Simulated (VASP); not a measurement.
VASP runs on AlP (zinc blende) share one base input (PBE GGA, plane waves, VASP's PBE PAW potentials (set 64)) and change the settings named in each case.

### KPOINTS
```
Automatic mesh
0
Gamma
7 7 7
0 0 0
```

### POSCAR
```
AlP
1
    0.0000000000     2.7846000000     2.7846000000
    2.7846000000     0.0000000000     2.7846000000
    2.7846000000     2.7846000000     0.0000000000
Al P
1 1
Direct
  0.0000000000   0.0000000000   0.0000000000
  0.2500000000   0.2500000000   0.2500000000
```

**INCAR**
```
# general
SYSTEM = AlP
PREC   = Accurate
ENCUT  = 400
LREAL  = .False.
LASPH  = .True.

# electronic loop
EDIFF  = 1E-6
NELM   = 100
ALGO   = Normal

# smearing
ISMEAR = 0
SIGMA  = 0.05

# functional
GGA    = PE

# ions
ISIF   = 2

# output
LWAVE  = .False.
LCHARG = .False.
```

POTCAR, in this order: Al P (PBE.64 set). Program: vasp_std.

```
change                                               E (eV/atom)  P (GPa)  gap on the mesh (eV)  −TS (eV)  electronic steps
---------------------------------------------------  -----------  -------  --------------------  --------  ----------------
base run                                                 -5.1812    -2.64                  1.80    0.0000                13
AMIX = 1.0, BMIX = 0.0001, IMIX = 1 (not converged)            …        …                     …         …               100
AMIX = 0.2, BMIX = 0.0001, IMIX = 4                      -5.1812    -2.60                  1.81    0.0000                12
AMIX = 0.6, BMIX = 3.0, IMIX = 1                         -5.1812    -2.63                  1.80    0.0000                31
AMIX = 0.05, BMIX = 3.0, IMIX = 4                        -5.1812    -2.57                  1.81    0.0000                13
AMIX = 0.2, BMIX = 0.0001, IMIX = 1                      -5.1812    -2.64                  1.80    0.0000                29
```

With AMIX = 1.0, BMIX = 0.0001 and IMIX = 1, the run had not converged after the 100 electronic steps that NELM allows. Its last energy, pressure and gap describe no ground state and are left out. The converged runs agree in energy to the digits shown: the mixing settings change the path to self-consistency, not the ground state. The small spread in pressure and gap is left over from stopping at a finite EDIFF, since both react more strongly than the energy to what error remains in the density. The gap on this mesh is also too wide for PBE: the conduction band has its minimum at X, which a 7×7×7 Γ-centred mesh misses.

The compound is AlP in the zinc blende structure. The cell was not relaxed at this level.
